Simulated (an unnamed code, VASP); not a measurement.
# Cross-check of MgO between VASP and the unnamed code, part 2 of 2

One calculation is typed for both programs; each brings its own data sets. How far apart do they land? The cell is taken from a series of runs on this material, whose earlier steps may have relaxed, scaled, displaced or heated it; both programs get it as it stands.

VASP 6.6.1 and the unnamed code.

So far. Step 2 (unnamed code: single point, HSE06): The run ends at a pressure of -1.54 GPa.

## Step 3: VASP: single point, HSE06

Level of this step: HSE06; plane waves and PAW (Mg, O) (VASP).

The same cell, functional, mesh and smearing now go to VASP, with its own data sets.

Lines of VASP's logs that name or quote its potential files are left out.

The run reads the wave functions of an earlier VASP run, which isn't shown here.

File INCAR:

```
SYSTEM = MgO
PREC = Accurate
ENCUT = 520
EDIFF = 1E-06
NELM = 100
ISMEAR = -1
SIGMA = 0.02
LREAL = .FALSE.
ALGO = Normal
LHFCALC = .TRUE.
AEXX = 0.25
GGA = PE
HFSCREEN = 0.208
LASPH = .TRUE.
NBANDS = 18
PRECFOCK = Fast
LORBIT = 11
LWAVE = .FALSE.
LCHARG = .FALSE.
KPAR = 8
ISIF = 2
```

File POSCAR:

```
MgO
1.0
    2.9805380000      0.0000000000      0.0000000000
   -1.4902690000      2.5812216249      0.0000000000
    0.0000000000      0.0000000000      7.3007980000
Mg O
3 3
Direct
    0.0000000000      0.0000000000      0.0000000000
    0.3333333333      0.6666666667      0.3333333333
    0.6666666667      0.3333333333      0.6666666667
    0.0000000000      0.0000000000      0.5000000000
    0.3333333333      0.6666666667      0.8333333333
    0.6666666667      0.3333333333      0.1666666667
```

File KPOINTS:

```
Automatic mesh
0
Gamma
7 7 3
0 0 0
```

The projector-augmented-wave data sets are Mg and O (PBE family, release 64).

Command:

```sh
$ mpirun -np 8 vasp_std
```

Numbers of over 12 decimals in the logs are rounded to 6 here.

Log:

```text
[banner, memory and clock lines left out]
running    8 mpi-ranks, on    1 nodes
 distrk:  each k-point on    1 cores,    8 groups
 distr:  one band on    1 cores,    1 groups

 POSCAR found type information on POSCAR MgO
 POSCAR found :  2 types and       6 ions
|                                                                             |
|           W    W    AA    RRRRR   N    N  II  N    N   GGGG   !!!           |
|           W    W   A  A   R    R  NN   N  II  NN   N  G    G  !!!           |
|           W    W  A    A  R    R  N N  N  II  N N  N  G       !!!           |
|           W WW W  AAAAAA  RRRRR   N  N N  II  N  N N  G  GGG   !            |
|           WW  WW  A    A  R   R   N   NN  II  N   NN  G    G                |
|           W    W  A    A  R    R  N    N  II  N    N   GGGG   !!!           |
|                                                                             |
|     For optimal performance we recommend to set                             |
|       NCORE = 2 up to number-of-cores-per-socket                            |
|     NCORE specifies how many cores store one orbital (NPAR=cpu/NCORE).      |
|     This setting can greatly improve the performance of VASP for DFT.       |
|     The default, NCORE=1 might be grossly inefficient on modern             |
|     multi-core architectures or massively parallel machines. Do your        |
|     Unfortunately you need to use the default for GW and RPA                |
|     calculations (for HF NCORE is supported but not extensively tested      |
|     yet).                                                                   |
|                                                                             |

 LDA part: xc-table for (Slater+PW92), standard interpolation
 found WAVECAR, reading the header
 POSCAR, INCAR and KPOINTS ok, starting setup
 FFT: planning ... GRIDC
 FFT: planning ... GRID_SOFT
 FFT: planning ... GRID
 reading WAVECAR
 the WAVECAR file was read successfully
 initial charge from wavefunction
 entering main loop
       N       E                     dE             d eps       ncg     rms          rms(c)
DAV:   1    -0.426238049915E+02   -0.42624E+02   -0.64389E-01   720   0.673E+00    0.517E-01
DAV:   2    -0.426293597237E+02   -0.55547E-02   -0.15084E-02   914   0.842E-01    0.336E-01
DAV:   3    -0.426276958333E+02    0.16639E-02   -0.12520E-03   932   0.248E-01    0.213E-01
DAV:   4    -0.426272935914E+02    0.40224E-03   -0.25352E-04   888   0.122E-01    0.135E-01
DAV:   5    -0.426271412707E+02    0.15232E-03   -0.46603E-05   892   0.777E-02    0.782E-02
DAV:   6    -0.426270904397E+02    0.50831E-04   -0.22434E-05   842   0.547E-02    0.439E-02
DAV:   7    -0.426270738007E+02    0.16639E-04   -0.61541E-06   902   0.284E-02    0.256E-02
DAV:   8    -0.426270680443E+02    0.57564E-05   -0.22650E-06   650   0.164E-02    0.154E-02
DAV:   9    -0.426270660896E+02    0.19546E-05   -0.10056E-06   412   0.114E-02    0.919E-03
DAV:  10    -0.426270654926E+02    0.59703E-06   -0.33407E-07   442   0.681E-03
   1 F= -.42627065E+02 E0= -.42627065E+02  d E =-.245621E-10
```

From OUTCAR (step 3):

```text
ion  position               nearest neighbor table
   1  0.000  0.000  0.000-   5 2.11   6 2.11   5 2.11   6 2.11   6 2.11   5 2.11   2 2.98   3 2.98
                             2 2.98   3 2.98   2 2.98   3 2.98
   2  0.333  0.667  0.333-   6 2.11   6 2.11   6 2.11   4 2.11   4 2.11   4 2.11   1 2.98   1 2.98
                             1 2.98   3 2.98   3 2.98   3 2.98
   3  0.667  0.333  0.667-   5 2.11   5 2.11   5 2.11   4 2.11   4 2.11   4 2.11   1 2.98   1 2.98
                             1 2.98   2 2.98   2 2.98   2 2.98
   4  0.000  0.000  0.500-   2 2.11   3 2.11   2 2.11   3 2.11   3 2.11   2 2.11
   5  0.333  0.667  0.833-   3 2.11   3 2.11   3 2.11   1 2.11   1 2.11   1 2.11
   6  0.667  0.333  0.167-   2 2.11   2 2.11   2 2.11   1 2.11   1 2.11   1 2.11

  LATTYP: Found a hexagonal cell.
 ALAT       =     2.9805380000
 C/A-ratio  =     2.4494899914

 Subroutine GETGRP returns: Found 12 space group operations
 (whereof 12 operations were pure point group operations)

The static configuration has the point symmetry D_3d.

 Found     20 irreducible k-points:

   k-points           NKPTS =     20   k-points in BZ     NKDIM =    147   number of bands    NBANDS=     18

   dimension x,y,z NGX =    24 NGY =   24 NGZ =   54
   dimension x,y,z NGXF=    48 NGYF=   48 NGZF=  108

   ENCUT  =  520.0 eV  38.22 Ry    6.18 a.u.   5.54  5.54 13.57*2*pi/ulx,y,z

   NELECT =      24.0000    total number of electrons

 k-points in reciprocal lattice and weights: Automatic mesh
   0.00000000  0.00000000  0.00000000       0.007
   0.14285714 -0.00000000  0.00000000       0.041
   0.28571429 -0.00000000  0.00000000       0.041
   0.42857143 -0.00000000  0.00000000       0.041
   0.14285714  0.14285714  0.00000000       0.041
   0.28571429  0.14285714  0.00000000       0.082
   0.42857143  0.14285714  0.00000000       0.041
   0.28571429  0.28571429  0.00000000       0.041
   0.00000000  0.00000000  0.33333333       0.014
[...]
0.42857143  0.14285714  0.33333333       0.082
   0.28571429  0.28571429  0.33333333       0.082

  exchange ACFDT corr.  =         0.00000000  see jH, gK, PRB 81, 115126

 average (electrostatic) potential at core
       1 -30.8131       2 -30.8131       3 -30.8131       4 -63.4479       5 -63.4479
       6 -63.4479

 E-fermi :   2.3344

 k-point     1 :       0.0000    0.0000    0.0000
  band No.  band energies     occupation
    ...
      8       1.3830      2.00000
      9       1.3830      2.00000
     10       1.9262      2.00000
     11       1.9262      2.00000
     12       1.9263      2.00000
     13       8.3398      0.00000
     14      11.3797      0.00000
     15      11.3797      0.00000
     16      16.3131      0.00000
     17      16.3131      0.00000
    ...

 k-point     2 :       0.1429   -0.0000    0.0000
  band No.  band energies     occupation
    ...
      8       0.9123      2.00000
      9       1.1276      2.00000
     10       1.3644      2.00000
     11       1.7532      2.00000
     12       1.7915      2.00000
     13       9.4084      0.00000
     14      12.2241      0.00000
     15      12.2719      0.00000
     16      15.7125      0.00000
     17      15.9446      0.00000
    ...

 k-point     3 :       0.2857   -0.0000    0.0000
  band No.  band energies     occupation
    ...
      8       0.3233      2.00000
      9       0.7535      2.00000
     10       1.1622      2.00000
     11       1.3816      2.00000
     12       1.3882      2.00000
     13      11.2170      0.00000
     14      13.4399      0.00000
     15      13.4732      0.00000
     16      14.3121      0.00000
     17      15.7616      0.00000
    ...

  Total       -0.6710368     -0.6710368     -0.6709331      0.0000000      0.0000000      0.0000000
  in kB      -19.1410889    -19.1410889    -19.1381291      0.0000000      0.0000000      0.0000000
  external PRESSURE =     -19.1401023 kB  Pullay stress =       0.0000000 kB

  energy-cutoff  :      520.00
  volume of cell :       56.17
      direct lattice vectors                 reciprocal lattice vectors
     2.980538000  0.000000000  0.000000000     0.335509898  0.193706730  0.000000000
    -1.490269000  2.581221625  0.000000000     0.000000000  0.387413460  0.000000000
     0.000000000  0.000000000  7.300798000     0.000000000  0.000000000  0.136971328

 POSITION                                       TOTAL-FORCE (eV/Angst)
 -----------------------------------------------------------------------------------
      0.00000      0.00000      0.00000        -0.000000     -0.000000      0.000000
     -0.00000      1.72081      2.43360         0.000000     -0.000000      0.000000
      1.49027      0.86041      4.86720         0.000000      0.000000     -0.000000
      0.00000      0.00000      3.65040        -0.000000      0.000000     -0.000000
     -0.00000      1.72081      6.08400        -0.000000      0.000000     -0.000000
      1.49027      0.86041      1.21680        -0.000000      0.000000     -0.000000
 -----------------------------------------------------------------------------------
    total drift:                               -0.000028      0.000015      0.000184

  FREE ENERGIE OF THE ION-ELECTRON SYSTEM (eV)
  ---------------------------------------------------
  free  energy   TOTEN  =       -42.6270654926 eV

  energy  without entropy=      -42.6270654926  energy(sigma->0) =      -42.62706549

 total charge
# of ion       s       p       d       tot
------------------------------------------
    1        0.144   0.177   0.077   0.397
    2        0.144   0.177   0.077   0.397
    3        0.144   0.177   0.077   0.397
    4        1.546   3.584   0.000   5.130
    5        1.546   3.584   0.000   5.130
    6        1.546   3.584   0.000   5.130
--------------------------------------------------
tot          5.069  11.281   0.232  16.582

[... 3 further parts left out ...]
```

The gap is read on the k-mesh alone, so it is an upper bound where the band edges lie off the mesh. The PAW data sets were made with PBE, which is usual practice but a small mismatch for other functionals.

## Step 4: Side by side

Known differences besides the potentials themselves: exact exchange at q = 0 is treated differently, which shows on coarse meshes; VASP keeps PBE cores, the unnamed code makes them for the functional; the data sets hold 48 valence electrons in the unnamed code (on its PAW soft_1 files) and 24 in VASP; the cutoff is 600 eV in the unnamed code and 520 eV in VASP; VASP takes a coarser grid for exact exchange (PRECFOCK = Fast). Total energies have different zeros and are not compared.

Compared:

| quantity | unnamed code | VASP | difference |
| --- | --- | --- | --- |
| pressure (GPa) | -1.54 | -1.91 | +0.38 |
| gap on the k mesh (eV) | 6.462 | 6.413 | +0.049 |

A gap on the mesh is an upper bound, since the band edges may lie between its points.

## Step 5: Summary of results

```
difference in gap on the k mesh (single point, HSE06) : 0.049 eV
```

What this shows: The difference in gap on the k mesh is 0.049 eV (single point, HSE06), within the 0.08 eV picked in this series as the mark of a large difference. The data sets hold unlike numbers of valence electrons (48 in the unnamed code and 24 in VASP), so part of the differences may come from the potentials. How closely two codes agree says nothing of how well the functional describes the real material.

[Lines on the potential files, build, host, timing and source positions are cut from VASP's logs without a mark.]

[Logs are printed without paths, hosts, clocks, repeated set-up lines and the standing remarks that a program may print on its own settings, such as how far it seeks lower states.]

[Hosts, paths, dates, database ids (printed as entryN), source tags and the programs' standing remarks are cut or masked in the printed files.]

[VASP runs that did not converge can be left out without a line of their own.]
